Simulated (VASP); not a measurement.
TiO2 (anatase): the mBJ gap over mesh and path against the volume, with shape and ions relaxed at each volume; PBEsol's own equilibrium is at 11.330 Å³/atom. VASP (PAW), 520 eV cut-off, 9×9×9 Γ-centred mesh, Gaussian smearing of 0.050 eV, potentials Ti_sv O. mBJ is a potential without an energy functional, so only the levels count. Fit the value as a straight line in ln V.

```
V (Å³/atom)  mBJ gap over mesh and path (eV)
-----------  -------------------------------
10.31                                  2.970
10.65                                  3.062
10.99                                  3.117
11.33                                  3.152
11.67                                  3.164
12.01                                  3.148
```

Fit the rows as the text says and predict the value at 9.97.

The slope against ln V is 1.17 eV. This is only an average over the range, not the deformation potential at equilibrium, since the gap bends over and is largest at the 11.67 row. The line misses the rows by up to 0.041 and gives 2.972 at 9.97. The run gave 2.885, -0.087 from the line, as the gap falls more steeply at the compressed end than the line's average slope: a straight line is a poor form here, within the rows as well as beyond them.

Left out are failed runs and those whose mesh is unfit for this quantity.

The compound is TiO2 in the anatase structure, one of several forms; rutile is the usual stable one.
